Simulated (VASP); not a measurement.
Here is a VASP 6.6.1 calculation.

The input INCAR:

```
PREC     = Accurate       # precision mode
ENCUT    = 520            # plane-wave cutoff, eV
EDIFF    = 1E-6           # SCF threshold, eV
ISMEAR   = 0              # smearing method
SIGMA    = 0.01           # smearing width, eV
LREAL    = F              # projectors in reciprocal space
LASPH    = T              # aspherical terms in the spheres
NELM     = 100            # most SCF steps
ALGO     = Fast           # electronic algorithm
ISIF     = 2              # what is computed and relaxed
LWAVE    = F              # write WAVECAR
LCHARG   = F              # write CHGCAR
GGA      = BO             # functional
LUSE_VDW = T            
AGGAC    = 0.0          
PARAM1   = 0.1833333333 
PARAM2   = 0.22         
NBANDS   = 17             # bands
```

File KPOINTS:

```
regular mesh
0
Gamma
  1 1 1
```

The input POSCAR:

```
TlF
1.0
    9.0000000000      0.0000000000      0.0000000000
    0.0000000000      9.0000000000      0.0000000000
    0.0000000000      0.0000000000     12.0000000000
F Tl
1 1
Cartesian
    4.5129999600      4.5209999700      4.9917810000
    4.5129999600      4.5209999700      7.0762190400
```

Potentials or basis: VASP PAW PBE potentials, release 64 (F, Tl_d).

Command:

```sh
$ cat potpaw_PBE.64/F/POTCAR potpaw_PBE.64/Tl_d/POTCAR > POTCAR
$ mpirun -np 1 vasp_gam > vasp.out
```

Problem. What does it give for the gap between the frontier levels?

Solution. 4.48 eV.

Problem. Estimate the largest force.

Solution. 0.710 eV/Å.

Forces on the atoms (eV/Å):
```
F    0.000  0.000 -0.710
Tl   0.000  0.000  0.710
```

Caveat: the PAW data sets were made with another functional, which shifts forces and pressure a little; spin-orbit coupling is left out, which as a rule narrows the gap of such compounds by several tenths of an eV.

Run time: the optB88-vdW single point behind this (2 atoms in its input) took 16 min of wall time on one MPI rank of Intel Xeon 6975P-C (Granite Rapids). The host was shared with other jobs.
